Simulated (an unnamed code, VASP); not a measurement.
**Cross-check of As between VASP and the unnamed code**

One calculation is typed for both programs; each brings its own data sets. How far apart do they land? The cell is taken from a series of runs on this material, whose earlier steps may have relaxed, scaled, displaced or heated it; both programs get it as it stands.

Program: the unnamed code. Level of theory: plane waves, with VASP 6.6.1 beside it; PBE. Results are calculated unless marked as measured.

### Step 1. The structure

The cell holds 2 atoms: 2 As. Cell: a = 3.642 Å, b = 3.615 Å, c = 26.580 Å, α = 90.0°, β = 90.0°, γ = 120.2°. Vacuum lies along c.

### Step 2. VASP: zone-centre phonons, PBE, pair 1

Second derivatives magnify differences that forces hide, and they need a tight electronic threshold.

Lines of VASP's logs that name or quote its potential files are left out.

The input, INCAR:

```
SYSTEM = As
PREC = Accurate
ENCUT = 500
EDIFF = 1E-08
NELM = 120
ISMEAR = 0
SIGMA = 0.01
LREAL = .FALSE.
ALGO = Normal
GGA = PE
NBANDS = 11
LORBIT = 11
LWAVE = .FALSE.
LCHARG = .FALSE.
ISIF = 2
IBRION = 8
LASPH = .TRUE.
GGA_COMPAT = .FALSE.
EFERMI = MIDGAP
NELMDL = -8
KPAR = 2
```

The input, POSCAR:

```
As
1.0
    3.6423011274      0.0000000000      0.0000000000
   -1.8211505637      3.1230943609      0.0000000000
    0.0000000000      0.0000000000     26.5800000000
As
2
Direct
    0.3330059418      0.6660118836      0.4022928199
    0.6669940582      0.3339881164      0.3501526278
```

The input, KPOINTS:

```
Automatic mesh
0
Gamma
9 9 1
0 0 0
```

PAW data sets: As (PBE family, release 64).

The run is started by

```sh
mpirun -np 2 vasp_std
```

Numbers of over 12 decimals in the logs are rounded to 6 here.

What it wrote:

```text
[banner, memory and clock lines left out]
running    2 mpi-ranks, on    1 nodes
 distrk:  each k-point on    1 cores,    2 groups
 distr:  one band on    1 cores,    1 groups

 POSCAR found type information on POSCAR As
 POSCAR found :  1 types and       2 ions
 LDA part: xc-table for (Slater+PW92), standard interpolation
 POSCAR, INCAR and KPOINTS ok, starting setup
 FFT: planning ... GRIDC
 FFT: planning ... GRID_SOFT
 FFT: planning ... GRID
 WAVECAR not read
 entering main loop
       N       E                     dE             d eps       ncg     rms          rms(c)
DAV:   1     0.645340870057E+02    0.64534E+02   -0.26215E+03   550   0.553E+02
DAV:   2    -0.218809654967E+01   -0.66722E+02   -0.59158E+02   872   0.903E+01
DAV:   3    -0.929716259266E+01   -0.71091E+01   -0.70947E+01   783   0.412E+01
DAV:   4    -0.938841207568E+01   -0.91249E-01   -0.91224E-01   735   0.562E+00
DAV:   5    -0.938932875570E+01   -0.91668E-03   -0.91666E-03   774   0.536E-01
DAV:   6    -0.938933167467E+01   -0.29190E-05   -0.29190E-05   761   0.303E-02
DAV:   7    -0.938933171356E+01   -0.38891E-07   -0.38833E-07   830   0.310E-03
DAV:   8    -0.938933171398E+01   -0.42064E-09   -0.33340E-09   788   0.193E-04    0.324E+00
DAV:   9    -0.935125998324E+01    0.38072E-01   -0.18878E-02   613   0.722E-01    0.194E+00
DAV:  10    -0.932950963143E+01    0.21750E-01   -0.40958E-02   672   0.107E+00    0.121E-01
DAV:  11    -0.932957435551E+01   -0.64724E-04   -0.14219E-03   742   0.198E-01    0.447E-02
DAV:  12    -0.932943728637E+01    0.13707E-03   -0.23602E-04   747   0.861E-02    0.207E-02
DAV:  13    -0.932942629488E+01    0.10991E-04   -0.41514E-05   755   0.288E-02    0.792E-03
DAV:  14    -0.932944433621E+01   -0.18041E-04   -0.19938E-05   682   0.175E-02    0.615E-03
[...]
DAV:  19    -0.932964095797E+01   -0.81037E-05   -0.48363E-07   761   0.162E-03    0.470E-04
DAV:  20    -0.932964750672E+01   -0.65487E-05   -0.17867E-07   685   0.994E-04    0.118E-04
DAV:  21    -0.932964858997E+01   -0.10833E-05   -0.14818E-08   765   0.312E-04    0.851E-05
DAV:  22    -0.932964976851E+01   -0.11785E-05   -0.33617E-08   670   0.381E-04    0.500E-05
DAV:  23    -0.932964989674E+01   -0.12823E-06   -0.12899E-09   809   0.948E-05    0.155E-05
DAV:  24    -0.932964993670E+01   -0.39961E-07    0.21276E-10   637   0.438E-05    0.746E-06
DAV:  25    -0.932964994993E+01   -0.13227E-07    0.45419E-10   607   0.226E-05    0.217E-06
DAV:  26    -0.932964995379E+01   -0.38659E-08    0.53636E-10   495   0.102E-05
   1 F= -.93296500E+01 E0= -.93296500E+01  d E =0.000000E+00
 Linear response reoptimize wavefunctions to high precision
DAV:   1    -0.932964995422E+01   -0.42633E-09    0.55561E-10   689   0.327E-06
DAV:   2    -0.932964995422E+01   -0.31832E-11    0.56028E-10   425   0.410E-07
 Linear response DOF=           3
 Linear response progress:
  Degree of freedom:   1/  3
       N       E                     dE             d eps       ncg     rms          rms(c)
RMM:   1    -0.390399902625E-01   -0.39040E-01    0.36575E-02  2191   0.106E+00
RMM:   2    -0.378840714061E-01    0.11559E-02   -0.17380E-03  1473   0.245E-01    0.572E-02
RMM:   3    -0.378605381890E-01    0.23533E-04   -0.48183E-05  1450   0.429E-02    0.334E-02
RMM:   4    -0.378636272450E-01   -0.30891E-05   -0.15660E-05  1568   0.287E-02    0.354E-03
RMM:   5    -0.378571503212E-01    0.64769E-05   -0.16124E-07  1631   0.458E-03    0.948E-04
RMM:   6    -0.378538657138E-01    0.32846E-05    0.30920E-08  1672   0.117E-03    0.303E-04
RMM:   7    -0.378527647433E-01    0.11010E-05    0.19915E-08  1656   0.522E-04    0.499E-05
RMM:   8    -0.378528363250E-01   -0.71582E-07   -0.21318E-10  1748   0.832E-05    0.263E-05
RMM:   9    -0.378528488854E-01   -0.12560E-07    0.45381E-09  1658   0.521E-05    0.653E-06
RMM:  10    -0.378528309391E-01    0.17946E-07    0.12036E-09  1750   0.185E-05    0.200E-06
RMM:  11    -0.378528345972E-01   -0.36582E-08    0.13887E-09  1676   0.552E-06    0.542E-07
 first order change of Fermi-energy  -0.44933E-03
 force on displaced ion       1 direction 1 :  -7.631   0.002   0.001
 Linear response progress:
  Degree of freedom:   2/  3
       N       E                     dE             d eps       ncg     rms          rms(c)
RMM:   1    -0.386979267497E-01   -0.38698E-01    0.37504E-02  1336   0.106E+00
RMM:   2    -0.377349512087E-01    0.96298E-03   -0.16724E-03   891   0.239E-01    0.569E-02
RMM:   3    -0.377112707729E-01    0.23680E-04   -0.65766E-05   889   0.418E-02    0.333E-02
RMM:   4    -0.377124175115E-01   -0.11467E-05   -0.19882E-05   968   0.286E-02    0.351E-03
RMM:   5    -0.377063433110E-01    0.60742E-05   -0.17886E-06   999   0.454E-03    0.950E-04
RMM:   6    -0.377030892593E-01    0.32541E-05   -0.92672E-09  1010   0.118E-03    0.307E-04
RMM:   7    -0.377021247706E-01    0.96449E-06   -0.38637E-08  1035   0.431E-04    0.862E-05
RMM:   8    -0.377019706517E-01    0.15412E-06    0.97761E-09  1072   0.167E-04    0.283E-05
RMM:   9    -0.377020092705E-01   -0.38619E-07   -0.67271E-09  1029   0.538E-05    0.870E-06
RMM:  10    -0.377019857875E-01    0.23483E-07   -0.19021E-09  1066   0.232E-05    0.207E-06
RMM:  11    -0.377019890707E-01   -0.32832E-08   -0.15165E-09  1028   0.560E-06    0.374E-07
 first order change of Fermi-energy  -0.88587E+00
 force on displaced ion       1 direction 2 :  -0.000  -7.763   0.094
 Linear response progress:
  Degree of freedom:   3/  3
       N       E                     dE             d eps       ncg     rms          rms(c)
RMM:   1    -0.671087333804E-01   -0.67109E-01    0.42841E-02  1242   0.107E+00
RMM:   2    -0.656077906723E-01    0.15009E-02   -0.18907E-03   935   0.249E-01    0.867E-02
RMM:   3    -0.651401538427E-01    0.46764E-03   -0.23259E-04  1002   0.735E-02    0.517E-02
RMM:   4    -0.648028867160E-01    0.33727E-03   -0.26847E-04  1029   0.733E-02    0.146E-02
RMM:   5    -0.648313196397E-01   -0.28433E-04   -0.89859E-07  1053   0.132E-02    0.318E-03
RMM:   6    -0.648512689452E-01   -0.19949E-04   -0.40802E-07  1051   0.420E-03    0.146E-03
RMM:   7    -0.648603007852E-01   -0.90318E-05   -0.62556E-07  1039   0.239E-03    0.643E-04
RMM:   8    -0.648647321766E-01   -0.44314E-05   -0.31837E-08  1047   0.113E-03    0.510E-04
RMM:   9    -0.648744639448E-01   -0.97318E-05   -0.53153E-07  1060   0.182E-03    0.283E-04
RMM:  10    -0.648758505006E-01   -0.13866E-05   -0.19291E-07  1071   0.615E-04    0.216E-04
RMM:  11    -0.648762195346E-01   -0.36903E-06   -0.21413E-07  1117   0.744E-04    0.101E-04
RMM:  12    -0.648765795818E-01   -0.36005E-06   -0.70612E-08  1093   0.264E-04    0.496E-05
RMM:  13    -0.648768189138E-01   -0.23933E-06   -0.10072E-07  1126   0.267E-04    0.428E-05
RMM:  14    -0.648768843850E-01   -0.65471E-07   -0.22192E-07  1099   0.731E-05    0.151E-05
RMM:  15    -0.648769283789E-01   -0.43994E-07   -0.32242E-08  1127   0.778E-05    0.207E-05
RMM:  16    -0.648769450142E-01   -0.16635E-07   -0.69539E-08  1085   0.202E-05    0.394E-06
RMM:  17    -0.648769328913E-01    0.12123E-07    0.94074E-10  1108   0.195E-05    0.307E-06
RMM:  18    -0.648769396539E-01   -0.67626E-08   -0.40587E-09   985   0.576E-06    0.127E-06
 first order change of Fermi-energy   0.31234E+01
 force on displaced ion       1 direction 3 :   0.000   0.089 -12.731
 Linear response finished
```

From OUTCAR (step 2):

```text
ion  position               nearest neighbor table
   1  0.333  0.666  0.402-   2 2.50   2 2.51   2 2.51
   2  0.667  0.334  0.350-   1 2.50   1 2.51   1 2.51

  LATTYP: Found a base centered orthorhombic cell.
 ALAT       =     3.6423011274
 B/A-ratio  =     1.7149017896
 C/A-ratio  =     7.2975844309

 Subroutine GETGRP returns: Found  4 space group operations
 (whereof  2 operations were pure point group operations)

The static configuration has the point symmetry C_1h.
 The point group associated with its full space group is C_2h.

 Found     25 irreducible k-points:

   k-points           NKPTS =     25   k-points in BZ     NKDIM =     25   number of bands    NBANDS=     11

   dimension x,y,z NGX =    28 NGY =   28 NGZ =  196
   dimension x,y,z NGXF=    56 NGYF=   56 NGZF=  392

   ENCUT  =  500.0 eV  36.75 Ry    6.06 a.u.   6.64  6.59 48.46*2*pi/ulx,y,z

   NELECT =      10.0000    total number of electrons

 k-points in reciprocal lattice and weights: Automatic mesh
   0.00000000  0.00000000  0.00000000       0.012
   0.11111111  0.00000000  0.00000000       0.049
   0.22222222  0.00000000  0.00000000       0.049
   0.33333333  0.00000000  0.00000000       0.049
   0.44444444  0.00000000  0.00000000       0.049
   0.00000000  0.11111111  0.00000000       0.025
   0.11111111  0.11111111  0.00000000       0.049
   0.22222222  0.11111111  0.00000000       0.049
   0.33333333  0.11111111  0.00000000       0.049
[...]
0.00000000  0.44444444  0.00000000       0.025
   0.11111111  0.44444444  0.00000000       0.025

 average (electrostatic) potential at core
       1 -58.2183       2 -58.2183

  Total       -0.2888477      0.0019777      0.1098095      0.0000000     -0.0009890      0.0000000
  in kB       -1.5306064      0.0104800      0.5818813      0.0000000     -0.0052405      0.0000000
  external PRESSURE =      -0.3127483 kB  Pullay stress =       0.0000000 kB

  energy-cutoff  :      500.00
  volume of cell :      302.35
      direct lattice vectors                 reciprocal lattice vectors
     3.642301127  0.000000000  0.000000000     0.274551709  0.160097628  0.000000000
    -1.821150564  3.123094361  0.000000000     0.000000000  0.320195257  0.000000000
     0.000000000  0.000000000 26.580000000     0.000000000  0.000000000  0.037622272

 POSITION                                       TOTAL-FORCE (eV/Angst)
 -----------------------------------------------------------------------------------
      0.00000      2.08002     10.69294         0.000000     -0.000704      0.080798
      1.82115      1.04308      9.30706        -0.000000      0.000704     -0.080798
 -----------------------------------------------------------------------------------
    total drift:                                0.000000     -0.000000     -0.000000

 Eigenvectors and eigenvalues of the dynamical matrix
 ----------------------------------------------------

   1 f  =    9.114196 THz    57.266182 2PiTHz  304.016855 cm-1    37.693269 meV
             X         Y         Z           dx          dy          dz
      0.000000  2.080018 10.692943     0.000000   -0.012987    0.706988
      1.821151  1.043076  9.307057    -0.000000    0.012987   -0.706988

   2 f  =    7.116099 THz    44.711771 2PiTHz  237.367524 cm-1    29.429809 meV
             X         Y         Z           dx          dy          dz
      0.000000  2.080018 10.692943     0.000000   -0.706988   -0.012987
      1.821151  1.043076  9.307057    -0.000000    0.706988    0.012987

   3 f  =    7.055719 THz    44.332389 2PiTHz  235.353450 cm-1    29.180096 meV
             X         Y         Z           dx          dy          dz
      0.000000  2.080018 10.692943     0.707107    0.000000    0.000000
      1.821151  1.043076  9.307057    -0.707107   -0.000000   -0.000000

   4 f  =    0.000000 THz     0.000001 2PiTHz    0.000006 cm-1     0.000001 meV
             X         Y         Z           dx          dy          dz
      0.000000  2.080018 10.692943    -0.027445   -0.240850   -0.664257
      1.821151  1.043076  9.307057    -0.027445   -0.240850   -0.664257

   5 f  =    0.000000 THz     0.000000 2PiTHz    0.000002 cm-1     0.000000 meV
             X         Y         Z           dx          dy          dz
      0.000000  2.080018 10.692943    -0.630229   -0.292214    0.131992
      1.821151  1.043076  9.307057    -0.630229   -0.292214    0.131992

   6 f/i=    0.000000 THz     0.000000 2PiTHz    0.000001 cm-1     0.000000 meV
             X         Y         Z           dx          dy          dz
      0.000000  2.080018 10.692943     0.319465   -0.597162    0.203323
      1.821151  1.043076  9.307057     0.319465   -0.597162    0.203323

 ELASTIC MODULI CONTR FROM IONIC RELAXATION (kBar)
 Direction    XX          YY          ZZ          XY          YZ          ZX
 --------------------------------------------------------------------------------
 XX         -22.9249     -9.9946    -46.3693     -0.0000    -20.5711     -0.0000
 YY          -9.9946    -23.4572    -45.9230      0.0000     22.5910      0.0000
 ZZ         -46.3693    -45.9230   -128.3898      0.0000      0.8688      0.0000
 XY          -0.0000      0.0000      0.0000     -5.6544     -0.0000    -20.4298
 YZ         -20.5711     22.5910      0.8688     -0.0000    -70.6057     -0.0000
 ZX          -0.0000      0.0000      0.0000    -20.4298     -0.0000    -73.8144
 --------------------------------------------------------------------------------
```

Energies printed during the response cycles are not total energies of the cell.

### Step 3. The unnamed code: zone-centre phonons, PBE, pair 1

The unnamed code runs on its PAW soft_1 files.

The same cell, functional and mesh now go to the unnamed code, which takes its cutoff from its data sets.

The input, input.yaml:

```yaml
crystal:
  lattice:
    - [3.6423011274, 0.0, 0.0]
    - [-1.8211505637, 3.1230943609, 0.0]
    - [0.0, 0.0, 26.58]
  atoms:
    - { symbol: As, position: [0.3330059418, 0.6660118836, 0.4022928199] }
    - { symbol: As, position: [0.6669940582, 0.3339881164, 0.3501526278] }
  periodic: [true, true, false]
kpoints:
  mp_grid: { grid: [9, 9, 1] }
hamiltonian:
  xc: pbe
  pseudopotentials: { kind: paw, paw: { folder: soft_1 } }
scf:
  occupations: { method: fixed }
output:
  eigenvalues: true
phonons:
  method: dfpt
```

The run is started by

```sh
dft run input.yaml --threads 4 --pin off --max-ram 16384MiB --backend cpu --events-out ev --progress --plain --runs-dir out
```

What it wrote:

```text
Warning: crystal.symmetry: narrowed to the stabiliser of the run's FFT grids — unitary ops 4 → 2. A phonons.method: dfpt run fills in the rows of the dynamical matrix that it does not solve by its symmetry operations, which is exact only for operations that map its FFT grids onto themselves: filled in by any other, the frequencies could depend on the order in which like atoms are typed, or, by more than the grids' own error, on where the crystal sits among the grids' points. Excluded: 2 operations. The run can therefore solve more perturbations, solve them on more k-points, or both, and cost more. [rest of the remark cut]
Engine: dft, x86_64-unknown-linux-gnu
Pseudopotentials: kind: paw
Pseudopotential: As, paw, valence charge 15, recommended cutoff 420 eV (normal), soft_1/As.paw
Functional definition: PBE
  parameter kappa = 0.804
  parameter beta = 0.066725
  exchange = pbe_x(kappa = kappa, mu = beta*pi^2/3)
  correlation = pbe_c(beta = beta)
Crystal: 2 atoms, lattice volume = 302.354 Å³
Basis set: ecut = 420 eV, 5829 PW (Γ), exchange–correlation on 50×50×360 points (8 copies of the dense FFT grid, shifted against one another)
Bands: 19, of which v1, the nominal top of the filled ones, is band 15 counted from 1 (14 counted from 0)
Symmetry: 4 space group operations
k-points: 25 of 81 (irreducible under 2 space group operations, time reversal used)
Non-local potential: As, projectors of the file, l = 0: 2, l = 1: 2, l = 2: 3, l = 3: 1
PAW form: soft (Blöchl's): semilocal exchange-correlation on the pseudo side does not see the compensation charge
PAW one-centre angular grid: As, 590 points (default); XC on 64 Gauss nodes
Initial density: superposition of atomic densities (neutral atoms: chi_scale 0, normalization atom)
Initial wavefunctions: pseudopotential atomic-orbital guess
Functional: x = pbe(κ = 0.804, μ = 0.219515), c = pbe(β = 0.066725)
iter 1 solved again at ethr=9.45e-4 eV; its pass at ethr=3.10e-3 eV (dr2=2.84e-1 eV) is discarded
SCF iter   1: F=—  HF=-9712.321937 eV  |F-HF|=—  |Δ(HF+E_count)|=         —  Δρ=1.08e-2  dr2=2.86e-1  ethr=9.45e-4  ⟨swp⟩=1.9  Hψ=3055  notcnv=0  defer=41
preconditioner: auto → none  [insulator: Δε(μ)=1.698 eV  Ē_g=9.538 eV  n_scr=14 (ndim 8)  ℏωp=6.8 eV  f_vac=0.787  ε∞_Penn≈1.5]
SCF iter   2: F=—  HF=-9712.281812 eV  |F-HF|=—  |Δ(HF+E_count)|=   4.01e-2  Δρ=5.12e-3  dr2=5.09e-2  ethr=9.45e-4  ⟨swp⟩=2.8  Hψ=643  notcnv=0  defer=48
SCF iter   3: F=—  HF=-9712.278723 eV  |F-HF|=—  |Δ(HF+E_count)|=   3.09e-3  Δρ=7.96e-4  dr2=2.01e-3  ethr=1.70e-4  ⟨swp⟩=3.3  Hψ=839  notcnv=0  defer=49
SCF iter   4: F=—  HF=-9712.278063 eV  |F-HF|=—  |Δ(HF+E_count)|=   6.60e-4  Δρ=2.56e-4  dr2=7.07e-5  ethr=6.72e-6  ⟨swp⟩=4.0  Hψ=1106  notcnv=0  defer=50
SCF iter   5: F=—  HF=-9712.278081 eV  |F-HF|=—  |Δ(HF+E_count)|=   1.73e-5  Δρ=4.45e-5  dr2=2.02e-6  ethr=2.36e-7  ⟨swp⟩=2.8  Hψ=681  notcnv=0  defer=50
SCF iter   6: F=—  HF=-9712.278087 eV  |F-HF|=—  |Δ(HF+E_count)|=   6.26e-6  Δρ=5.82e-6  dr2=2.10e-7  ethr=6.75e-9  ⟨swp⟩=3.0  Hψ=947  notcnv=0  defer=47
SCF iter   7: F=—  HF=-9712.278087 eV  |F-HF|=—  |Δ(HF+E_count)|=   1.32e-7  Δρ=8.40e-7  dr2=2.15e-9  ethr=6.99e-10  ⟨swp⟩=3.0  Hψ=941  notcnv=0  defer=47
SCF iter   8: F=-9712.278087 eV  HF=-9712.278087 eV  |F-HF|=1.49e-10  |Δ(HF+E_count)|=  4.06e-10  Δρ=1.70e-7  dr2=6.38e-11  ethr=1.00e-12  ⟨swp⟩=19.4  Hψ=4639  notcnv=0
SCF 1 converged in 8 iterations: F = -9712.278087 eV  dr2 = 6.38e-11
  greatest PAW one-centre occupation: 0.999 electrons in one spin orbital (limit 2), on the As atom at site 1 (counted from 0), in its partial waves of l = 2
DFPT response loops at Γ: preconditioner auto → none (the input reference at scf.mixing.eps_inf says where Resta's filter doesn't serve); β = 0.50; Broyden in place of MSR1
SCF converged after 8 iterations
Free energy (F): -9712.278087 eV
Harris-Foulkes:  -9712.278087 eV  (|F-HF|=1.49e-10)
Internal energy: -9712.278087 eV  (E = F + TS)
E sigma→0 (E₀):  -9712.278087 eV
Fermi energy:    -5.387233 eV
--- Per-component energies (eV) ---
  E_band       = -914.568338
  E_kinetic    = 191.931304
  E_local      = -44731.174196  (includes V_loc(G=0)·N_el)
  E_nonlocal   = -786.000934
  E_hartree    = 22390.309304
  E_xc         = -139.381045
  E_vxc        = -145.416067  (∫ρ·V_xc dr)
  E_paw        = -4026.744820  (= ΣΔE_a)
  E_vpaw       = -224.526647  (= ΣTr[D̂ρ^β])
  E_aug_tail   = -0.000014  (compensation charges beyond the density's cutoff)
  E_ewald      = 17388.782315
  E_smearing   = -0.000000  (= −TS)
  E_closure    = 0.000000  (closes the sum)
  Σ components = -9712.278087   (vs F -9712.278087, Δ=0.00e0)
--- Band table (eV; the first three rows and the last of 25) ---
  k-point 0: bands = [... 11 lower, -12.5126, -5.8647, -5.4664, -5.3872, -3.5199, -1.9563 (-1.9563°), -1.8883, -0.5117]
  k-point 1: bands = [... 11 lower, -12.5009, -6.7006, -5.8093, -5.7918, -2.8877, -1.8409, -1.6112, -0.2869]
  k-point 2: bands = [... 11 lower, -12.6224, -8.2538, -6.4562, -5.7185, -3.5630, -1.1047 (-1.1047°), -1.0544, 0.1725]
  k-point 24: bands = [... 11 lower, -13.6373, -8.6324, -8.4850, -6.1382, -2.3678, -2.1790, -0.5448, 1.5778]
  ° read free of the cell's end (the report's vacuum.weakly_bound_levels)
--- Phonons (Γ-DFPT): 6 representative perturbations + reference, on 25 of 81 k-points (Σ response iterations 24) ---
  ASR residual: 1.073e-4 → 0.000e0 eV/Å²; symmetrization residual: 7.574e-6 eV/Å²
  The last average, over the group as it would stand without the narrowing to the FFT grids, took up to 0.000e0 eV/Å² of the zone centre's force constants
  ASR residual per site (eV/Å²): 1.07e-4 1.05e-4
  Γ frequencies (cm⁻¹): 0.00 0.00 0.00 232.84 234.95 300.79
  non-analytic LO–TO correction: not included (Born effective charges unavailable; polar crystals: no LO–TO splitting at Γ)
```

Wall time 19 s (4 threads of Intel Xeon Platinum 8488C (Sapphire Rapids), shared host); peak memory 0.98 GiB.

### Step 4. Differences

Known differences besides the potentials themselves: fixed occupations in the unnamed code, narrow Gaussian smearing in VASP; the unnamed code cuts the interaction across the vacuum, VASP repeats the sheet without a dipole correction; the data sets hold 30 valence electrons in the unnamed code (on its PAW soft_1 files) and 10 in VASP; the cutoff is 420 eV in the unnamed code and 500 eV in VASP. Total energies have different zeros and are not compared.

The two programs side by side:

| quantity | unnamed code | VASP | difference |
| --- | --- | --- | --- |
| optical mode 1 (cm⁻¹) | 232.8 | 235.4 | -1.07 % |
| optical mode 2 (cm⁻¹) | 234.9 | 237.4 | -1.02 % |
| optical mode 3 (cm⁻¹) | 300.8 | 304.0 | -1.06 % |

Modes are paired by rising frequency, not by their patterns, so a pair may set unlike modes beside each other; they are those without the splitting of longitudinal modes. Where the cell holds vacuum, a pressure given here is an average over it and none of the material.

[end of part 1 of 2]

[Lines on the potential files, build, host, timing and source positions are cut from VASP's logs without a mark.]

[Logs are printed without paths, hosts, clocks, repeated set-up lines and the standing remarks that a program may print on its own settings, such as how far it seeks lower states.]

[Hosts, paths, dates, database ids (printed as entryN), source tags and the programs' standing remarks are cut or masked in the printed files.]

[VASP runs that did not converge can be left out without a line of their own.]
